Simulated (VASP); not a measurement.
# Sn3GeTe4 (Cmmm) in VASP: band structure with PBEsol

Aim: the band structure of Sn3GeTe4 with PBEsol.

All numbers are computed with VASP 6.6.1; they aren't measurements. Logs are shortened: lines on timing, memory, paths and dates and some standing lists are left out, and cuts for length are marked.

## (1) Starting point

The structure is orthorhombic, space group Cmmm (No. 65). The conventional cell has a = 8.769 Å, b = 12.395 Å, c = 4.381 Å, α = 90.00°, β = 90.00°, γ = 90.00°. Ge (site symmetry mmm) is surrounded by 6 Te at 3.02 Å. Around Sn (site symmetry 2/m) lie 6 Te at 3.10 Å. Sn (site symmetry mmm) has 6 Te at 3.18 Å as nearest neighbours. Te (site symmetry m2m) has 1 Ge at 3.02 Å and 5 Sn at 3.10 to 3.18 Å as nearest neighbours. Te (site symmetry 2mm) has 2 Ge at 3.02 Å and 4 Sn at 3.10 to 3.18 Å as nearest neighbours.

The cell was built by a generator and needn't be a form met in nature.

## (2) Band structure, PBEsol

Input file INCAR:

```
SYSTEM = Sn3GeTe4
ALGO = Fast ; EDIFF = 1E-7
ENCUT = 520 ; GGA = PS
ICORELEVEL = 1 ; ISIF = 2
ISMEAR = 0 ; KPAR = 4
LASPH = .True. ; LCHARG = .False.
LREAL = .False. ; LWAVE = .False.
NBANDS = 94 ; NELM = 80
PREC = Accurate ; SIGMA = 0.03
```

Input file KPOINTS:

```
k-points
0
Gamma
  6 6 6
  0 0 0
```

Input file POSCAR:

```
Sn3GeTe4                                
1.0
   -6.1955467404      6.1955467404      0.0000000000
   -6.1980334800     -0.0024867396      6.1974358741
    0.0024867396      6.1980334800      6.1974358741
  Ge              Sn              Te            
     2     6     8
Direct
     0.0000000000000000    0.0000000000000000    0.0000000000000000
     0.5000000000000000    0.0000000000000000    0.0000000000000000
     0.0000000000000000    0.5000000000000000    0.0000000000000000
     0.0000000000000000    0.0000000000000000    0.5000000000000000
     0.5000000000000000    0.5000000000000000    0.0000000000000000
     0.5000000000000000    0.0000000000000000    0.5000000000000000
     0.0000000000000000    0.5000000000000000    0.5000000000000000
     0.5000000000000000    0.5000000000000000    0.5000000000000000
     0.7437952041225044    0.7562047958774956    0.7562047958774956
     0.2437952041225044    0.7562047958774956    0.7562047958774956
     0.7500000000000000    0.2376235955725421    0.7623764044274579
     0.7500000000000000    0.7623764044274579    0.2376235955725421
     0.2500000000000000    0.2376235955725421    0.7623764044274579
     0.2500000000000000    0.7623764044274579    0.2376235955725421
     0.7562047958774956    0.2437952041225044    0.2437952041225044
     0.2562047958774956    0.2437952041225044    0.2437952041225044
```

Input file KPOINTS_OPT:

```
explicit points
6
Reciprocal
 0.0000000000  0.0000000000  0.0000000000 1
 0.3750000000  0.3750000000  0.7500000000 1
 0.5000000000  0.5000000000  0.5000000000 1
 0.6250000000  0.2500000000  0.6250000000 1
 0.5000000000  0.2500000000  0.7500000000 1
 0.5000000000  0.0000000000  0.5000000000 1
```

Potentials or basis: VASP PAW PBE potentials, release 64 (Ge_d, Sn_d, Te).

The run is started by

```sh
cat potpaw_PBE.64/Ge_d/POTCAR potpaw_PBE.64/Sn_d/POTCAR potpaw_PBE.64/Te/POTCAR > POTCAR
mpirun -np 4 vasp_std > vasp.out
```

OUTCAR:

```text
SYSTEM = Sn3GeTe4
   EDIFF = 1E-7
   ENCUT = 520
   GGA = PS
   ISIF = 2
   ISMEAR = 0
   LASPH = .True.
   LREAL = .False.
   NELM = 80
   PREC = Accurate

 ion  position               nearest neighbor table
   1  0.000  0.000  0.000-  10 3.02  15 3.02  14 3.02  11 3.02  12 3.02  13 3.02
   2  0.500  0.000  0.000-   9 3.02  16 3.02  13 3.02  12 3.02  14 3.02  11 3.02
   3  0.000  0.500  0.000-   9 3.10  10 3.10  15 3.10  16 3.10  12 3.10  13 3.10
   4  0.000  0.000  0.500-  10 3.10  15 3.10   9 3.10  16 3.10  11 3.10  14 3.10
   5  0.500  0.500  0.000-   9 3.10  10 3.10  15 3.10  16 3.10  11 3.10  14 3.10
   6  0.500  0.000  0.500-   9 3.10  16 3.10  15 3.10  10 3.10  12 3.10  13 3.10
[... 8 lines left out ...]
  15  0.756  0.244  0.244-   1 3.02   4 3.10   3 3.10   5 3.10   6 3.10   8 3.18
  16  0.256  0.244  0.244-   2 3.02   6 3.10   4 3.10   5 3.10   3 3.10   7 3.18

  LATTYP: Found a body centered orthorhombic cell.
 ALAT       =     8.7618262266
 B/A-ratio  =     1.0008027507
 C/A-ratio  =     1.4146447815

  Lattice vectors:

 A1 = (   6.1980334800,   0.0024867396,  -6.1974358741)
 A2 = (  -6.1980334800,  -0.0024867396,  -6.1974358741)
 A3 = (   0.0024867396,   6.1980334800,   6.1974358741)

Analysis of symmetry for initial positions (statically):
=====================================================================
 Subroutine PRICEL returns following result:

  LATTYP: Found a base centered orthorhombic cell.
 ALAT       =     8.7688597883
 B/A-ratio  =     1.4135100854
 C/A-ratio  =     0.4995989466

  Lattice vectors:

 A1 = (  -3.1002601098,  -3.1002601098,  -6.1974358741)
 A2 = (  -3.1002601098,  -3.1002601098,   6.1974358741)
 A3 = (  -3.0977733702,   3.0977733702,   0.0000000000)

   2 primitive cells build up your supercell.

 Routine SETGRP: Setting up the symmetry group for a
 body centered orthorhombic supercell.

 Subroutine GETGRP returns: Found  8 space group operations
 (whereof  8 operations were pure point group operations)
 out of a pool of  8 trial point group operations.

The static configuration has the point symmetry D_2h.

Analysis of symmetry for dynamics (positions and initial velocities):
=====================================================================
 Subroutine PRICEL returns following result:

  LATTYP: Found a base centered orthorhombic cell.
 ALAT       =     8.7688597883
 B/A-ratio  =     1.4135100854
 C/A-ratio  =     0.4995989466

  Lattice vectors:

 A1 = (  -3.1002601098,  -3.1002601098,  -6.1974358741)
 A2 = (  -3.1002601098,  -3.1002601098,   6.1974358741)
 A3 = (  -3.0977733702,   3.0977733702,   0.0000000000)

   2 primitive cells build up your supercell.

 Routine SETGRP: Setting up the symmetry group for a
 body centered orthorhombic supercell.

 Subroutine GETGRP returns: Found  8 space group operations
 (whereof  8 operations were pure point group operations)
 out of a pool of  8 trial point group operations.

The dynamic configuration has the point symmetry D_2h.

 Subroutine INISYM returns: Found  8 space group operations
 (whereof  8 operations are pure point group operations),
 and found     2 'primitive' translations

----------------------------------------------------------------------------------------

                                     Primitive cell

  volume of cell :     238.0783

  direct lattice vectors                    reciprocal lattice vectors
    -3.100260110 -3.100260110 -6.197435874    -0.080638395 -0.080638395 -0.080678527
    -3.100260110 -3.100260110  6.197435874    -0.080638395 -0.080638395  0.080678527
    -3.097773370  3.097773370  0.000000000    -0.161406255  0.161406255 -0.000000000

  length of vectors
     7.591537190  7.591537190  4.380913113     0.139692972  0.139692972  0.228262916

  position of ions in fractional coordinates (direct lattice)
     0.000000000  0.000000000  0.000000000
[... 82 lines left out ...]
   ISTART =      0    job   : 0-new  1-cont  2-samecut
   ICHARG =      2    charge: 1-file 2-atom 10-const
   ISPIN  =      1    spin polarized calculation?
   LNONCOLLINEAR =      F non collinear calculations
   LSORBIT =      F    spin-orbit coupling
   LASPH  =      T    aspherical Exc in radial PAW
   ENCUT  =  520.0 eV  38.22 Ry    6.18 a.u.  16.29 16.30 16.30*2*pi/ulx,y,z
   NELM   =     80;   NELMIN=  2; NELMDL= -5     # of ELM steps
   EDIFF  = 0.1E-06   stopping-criterion for ELM
   LREAL  =      F    real-space projection
   EDIFFG = 0.1E-05   stopping-criterion for IOM
   NSW    =      0    number of steps for IOM
   IBRION =     -1    ionic relax: 0-MD 1-quasi-New 2-CG
   NFREE  =      0    steps in history (QN), initial steepest desc. (CG)
   ISIF   =      2    stress and relaxation
   ISYM   =      2    0-nonsym 1-usesym 2-fastsym
   POTIM  = 0.5000    time-step for ionic-motion
   TEBEG  =    0.0;   TEEND  =   0.0 temperature during run
   PSTRESS=    0.0 pullay stress
   NELECT =     160.0000    total number of electrons
   NUPDOWN=      -1.0000    fix difference up-down
   EMIN   =  10.00;   EMAX   =-10.00  energy-range for DOS
   EFERMI =   0.00;   METHOD = LEGACY
   ISMEAR =     0;   SIGMA  =   0.03  broadening in eV -4-tet -1-fermi 0-gaus
   EFERMI_NEDOS =   21; number of points for ismear=-14 and -15
   IALGO  =     68    algorithm
   IMIX   =      4    mixing-type and parameters
     AMIX     =   0.40;   BMIX     =  1.00
     AMIX_MAG =   1.60;   BMIX_MAG =  1.00
  volume/ion in A,a.u.               =      29.76       200.83
  Fermi-wavevector in a.u.,A,eV,Ry     =   1.138147  2.150785 17.624685  1.295378
  Thomas-Fermi vector in A             =   2.274851
   LORBIT       =      0    0 simple, 1 ext, 2 COOP (PROOUT), +10 PAW based schemes
   GGA     = PS    functional components
   LHFCALC =     F    Hartree Fock is set to
   AEXX    =    0.0000 exact exchange contribution
   IVDW    =     0    specifies the selected vdW correction
   LEPSILON=     F    determine dielectric tensor
   LRPA    =     F    only Hartree local field effects (RPA)
 non-spin polarized calculation
 RMM-DIIS sequential band-by-band and
 Gauss-broadening in eV      SIGMA  =   0.03
  energy-cutoff  :      520.00
  volume of cell :      476.16
 maximum number of plane-waves:     12860
 NGX is ok and might be reduce to    70
   NGX = 33   NGY = 33   NGZ = 33

 number of electron     160.0000030 magnetization

 Free energy of the ion-electron system (eV)
  ---------------------------------------------------
  ext. energy  EPLUGINS =         0.00000000
  ---------------------------------------------------
  free energy    TOTEN  =       -67.13098642 eV

  energy without entropy =      -67.13072965  energy(sigma->0) =      -67.13085804

 the core state eigenenergies are
   1-  1s -10948.9807  2s  -1360.6918  2p  -1187.5698  3s   -157.5285  3p   -104.6575

   2-  1s -10948.9807  2s  -1360.6918  2p  -1187.5698  3s   -157.5285  3p   -104.6575

   3-  1s -28996.4430  2s  -4367.9189  2p  -3919.5439  3s   -834.1099  3p   -687.6581
       3d   -462.3748  4s   -122.9648  4p    -78.7380
   4-  1s -28996.4430  2s  -4367.9189  2p  -3919.5439  3s   -834.1099  3p   -687.6581
       3d   -462.3748  4s   -122.9648  4p    -78.7380
   5-  1s -28996.4430  2s  -4367.9189  2p  -3919.5439  3s   -834.1099  3p   -687.6581
       3d   -462.3748  4s   -122.9648  4p    -78.7380
   6-  1s -28996.4430  2s  -4367.9189  2p  -3919.5439  3s   -834.1099  3p   -687.6581
       3d   -462.3748  4s   -122.9648  4p    -78.7380
   7-  1s -28996.6133  2s  -4368.0794  2p  -3919.7056  3s   -834.2607  3p   -687.8089
       3d   -462.5263  4s   -123.0990  4p    -78.8701
   8-  1s -28996.6133  2s  -4368.0794  2p  -3919.7056  3s   -834.2607  3p   -687.8089
       3d   -462.5263  4s   -123.0990  4p    -78.8701
   9-  1s -31609.4653  2s  -4837.0353  2p  -4340.4324  3s   -953.2492  3p   -791.9071
       3d   -548.1569  4s   -152.7534  4p   -102.7931  4d    -30.1186
  10-  1s -31609.4653  2s  -4837.0353  2p  -4340.4324  3s   -953.2492  3p   -791.9071
       3d   -548.1569  4s   -152.7534  4p   -102.7931  4d    -30.1186
  11-  1s -31609.4935  2s  -4837.0589  2p  -4340.4567  3s   -953.2651  3p   -791.9230
       3d   -548.1736  4s   -152.7558  4p   -102.7939  4d    -30.1143
  12-  1s -31609.4935  2s  -4837.0589  2p  -4340.4567  3s   -953.2651  3p   -791.9230
       3d   -548.1736  4s   -152.7558  4p   -102.7939  4d    -30.1143
  13-  1s -31609.4935  2s  -4837.0589  2p  -4340.4567  3s   -953.2651  3p   -791.9230
       3d   -548.1736  4s   -152.7558  4p   -102.7939  4d    -30.1143
  14-  1s -31609.4935  2s  -4837.0589  2p  -4340.4567  3s   -953.2651  3p   -791.9230
       3d   -548.1736  4s   -152.7558  4p   -102.7939  4d    -30.1143
  15-  1s -31609.4653  2s  -4837.0353  2p  -4340.4324  3s   -953.2492  3p   -791.9071
       3d   -548.1569  4s   -152.7534  4p   -102.7931  4d    -30.1186
  16-  1s -31609.4653  2s  -4837.0353  2p  -4340.4324  3s   -953.2492  3p   -791.9071
       3d   -548.1569  4s   -152.7534  4p   -102.7931  4d    -30.1186

 E-fermi :   6.8016     XC(G=0):  -9.7890

 val. band max:        6.8000308408   @ k =   0.0000   0.0000   0.0000
 cond. band min:       6.8247970000   @ k =   0.0000   0.0000   0.0000
 fundamental gap:      0.0247661592
 Fermi energy:         6.8016296140

 k-point     1 :       0.0000    0.0000    0.0000
  band No.  band energies     occupation
      1     -18.3284      2.00000
      2     -18.3281      2.00000
      3     -18.3275      2.00000
      4     -18.3265      2.00000
      5     -18.3218      2.00000
      6     -18.3218      2.00000
[... 2269 lines left out ...]
     91       9.4455      0.00000
     92       9.5683      0.00000

 [... further k-points ...]

 [bands above 92 left out]

------------------------ aborting loop because EDIFF is reached ----------------------------------------

  FORCE on cell =-STRESS in cart. coord.  units (eV):
  Direction    XX          YY          ZZ          XY          YZ          ZX
  --------------------------------------------------------------------------------------
  -------------------------------------------------------------------------------------
  Total       -0.0979841     -0.0979841     -0.0988706      0.0577248      0.0000000      0.0000000
  in kB       -0.3296982     -0.3296982     -0.3326810      0.1942332      0.0000000      0.0000000
  external PRESSURE =      -0.3306925 kB  Pullay stress =       0.0000000 kB

 VOLUME and BASIS-vectors are now :
 -----------------------------------------------------------------------------
  energy-cutoff  :      520.00
  volume of cell :      476.16
      direct lattice vectors                 reciprocal lattice vectors
    -6.195546740  6.195546740  0.000000000    -0.080703128  0.080703128 -0.080678527
    -6.198033480 -0.002486740  6.197435874    -0.080638395 -0.080638395  0.080678527
     0.002486740  6.198033480  6.197435874     0.080638395  0.080638395  0.080678527

 POSITION                                       TOTAL-FORCE (eV/Angst)
 -----------------------------------------------------------------------------------
      0.00000      0.00000      0.00000        -0.000000     -0.000000      0.000000
     -3.09777      3.09777      0.00000        -0.000000     -0.000000      0.000000
     -3.09902     -0.00124      3.09872         0.000000     -0.000000      0.000000
      0.00124      3.09902      3.09872         0.000000     -0.000000      0.000000
     -6.19679      3.09653      3.09872        -0.000000     -0.000000      0.000000
     -3.09653      6.19679      3.09872        -0.000000     -0.000000      0.000000
[... 8 lines left out ...]
     -6.19555      6.19555      3.02181        -0.000000     -0.000000      0.001020
     -3.09777      3.09777      3.02181        -0.000000     -0.000000      0.001020
 -----------------------------------------------------------------------------------
    total drift:                                0.000000      0.000000     -0.000000

  FREE ENERGIE OF THE ION-ELECTRON SYSTEM (eV)
  ---------------------------------------------------
  free  energy   TOTEN  =       -67.1309864222 eV

  energy  without entropy=      -67.1307296528  energy(sigma->0) =      -67.13085804
```

Run time: 41 min. Hardware: 4 MPI ranks of Intel Xeon Platinum 8488C (Sapphire Rapids), shared host; peak memory 2.4 GiB.

Results:

```yaml
Free_energy: -67.1310 eV
Pressure: 0.0 GPa
Largest_force: 0.005 eV/Å
Band_gap_along_the_path: none (metal or under the smearing width)
```

Forces on the atoms (eV/Å):
```
Ge   0.000  0.000  0.000
Ge   0.000  0.000  0.000
Sn   0.000  0.000  0.000
Sn   0.000  0.000  0.000
Sn   0.000  0.000  0.000
Sn   0.000  0.000  0.000
Sn   0.000  0.000  0.000
Sn   0.000  0.000  0.000
Te   0.000  0.000 -0.001
Te   0.000  0.000 -0.001
Te  -0.004 -0.004  0.000
Te   0.004  0.004  0.000
Te  -0.004 -0.004  0.000
Te   0.004  0.004  0.000
Te   0.000  0.000  0.001
Te   0.000  0.000  0.001
```

Levels at points of the mesh, in eV from the Fermi level:
| k point | band 77 | band 78 | band 79 | band 80 | band 81 | band 82 | band 83 | band 84 |
| --- | --- | --- | --- | --- | --- | --- | --- | --- |
| (0.00, 0.00, 0.00) | -0.26 | -0.24 | -0.02 | 0.00 | 0.00 | 0.02 | 0.17 | 0.20 |
| (0.50, 0.00, 0.00) | -1.94 | -1.94 | -0.92 | -0.92 | 1.54 | 1.54 | 1.55 | 1.55 |
| (0.00, 0.50, 0.00) | -1.94 | -1.94 | -1.15 | -0.69 | 1.43 | 1.44 | 1.59 | 1.67 |
| (0.50, 0.50, 0.00) | -0.92 | -0.92 | -0.74 | -0.74 | 0.76 | 0.76 | 0.86 | 0.86 |
| (0.00, 0.50, 0.50) | -0.93 | -0.93 | -0.86 | -0.61 | 0.65 | 0.74 | 0.77 | 0.92 |

Core levels (eV, on the scale of the bands):
```csv
atom,levels
1 Ge,"1s -10949.0, 2s -1360.7, 2p -1187.6, 3s -157.5, 3p -104.7"
2 Ge,"1s -10949.0, 2s -1360.7, 2p -1187.6, 3s -157.5, 3p -104.7"
3 Sn,"1s -28996.4, 2s -4367.9, 2p -3919.5, 3s -834.1, 3p -687.7, 3d -462.4, 4s -123.0, 4p -78.7"
4 Sn,"1s -28996.4, 2s -4367.9, 2p -3919.5, 3s -834.1, 3p -687.7, 3d -462.4, 4s -123.0, 4p -78.7"
5 Sn,"1s -28996.4, 2s -4367.9, 2p -3919.5, 3s -834.1, 3p -687.7, 3d -462.4, 4s -123.0, 4p -78.7"
6 Sn,"1s -28996.4, 2s -4367.9, 2p -3919.5, 3s -834.1, 3p -687.7, 3d -462.4, 4s -123.0, 4p -78.7"
```

Caveat: the PAW data sets were made with another functional, which shifts forces and pressure a little; spin-orbit coupling is left out, which moves the levels of the heavy elements.
